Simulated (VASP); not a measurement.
Write the native input for VASP 6.6.1 that does the following.

* Task: relaxation of the atoms
* Functional: RPBE
* Potentials or basis: VASP PAW PBE potentials, release 64 (Ti_sv, Fe)
* Cutoff: 520 eV
* k mesh: 7 × 7 × 7
* Occupations: methfessel-paxton, width 0.2 eV
* Spin: collinear spin, ferromagnetic start
* Starting moments: [1.0, 3.0, 3.0, 3.0, 3.0] μB
* Further INCAR settings: ALGO = Normal; EDIFF = 1e-06; IBRION = 2; EDIFFG = -0.005; NSW = 60

The structure of TiFe4 lies in POSCAR:

```
TiFe4
1.0
    3.8784535200      0.0000000000      0.0000000000
    0.0000000000      3.8784535200      0.0000000000
    0.0000000000      0.0000000000      3.8784535200
Ti Fe
1 4
Direct
    0.0000000000      0.0000000000      0.0000000000
    0.5000000000      0.0000000000      0.0000000000
    0.0000000000      0.5000000000      0.0000000000
    0.0000000000      0.0000000000      0.5000000000
    0.5000000000      0.5000000000      0.5000000000
```

The cell was built by a generator and needn't be a form met in nature.

The input as run:

INCAR

```
PREC = Accurate
ENCUT = 520
EDIFF = 1E-6
ISMEAR = 1
SIGMA = 0.2
LREAL = F
LASPH = T
NELM = 120
ALGO = Normal
ISIF = 2
LWAVE = F
LCHARG = F
ISPIN = 2
MAGMOM = 1 3 3 3 3
LORBIT = 11
LMAXMIX = 4
GGA = RP
IBRION = 2
NSW = 60
EDIFFG = -0.005
```

KPOINTS

```
Automatic mesh
0
Gamma
  7 7 7
```

Potentials or basis: VASP PAW PBE potentials, release 64 (Ti_sv, Fe).

Run with:

```console
$ cat potpaw_PBE.64/Ti_sv/POTCAR potpaw_PBE.64/Fe/POTCAR > POTCAR
$ mpirun -np 1 vasp_std > vasp.out
```

Results of the run:

```json
{
 "Pressure after relaxing": "55.1 GPa",
 "Band gap on the k mesh": "none (metal or under the smearing width)",
 "Net moment": "7.07 μB per cell",
 "Site moments": "Ti -0.35; Fe +1.51, +2.88 μB",
 "Valence electrons inside the program's atomic spheres": "Ti 11.85; Fe 7.69, 6.83"
}
```

Caveat: the relaxation stopped at its first step, so nothing moved; the pressure on the cell as given is tens of GPa; the PAW data sets were made with another functional, which shifts forces and pressure a little.

Run time: 2.6 min on 1 thread of AMD EPYC 7R13 Processor (Zen 3), on a shared host, peak memory 0.19 GiB.
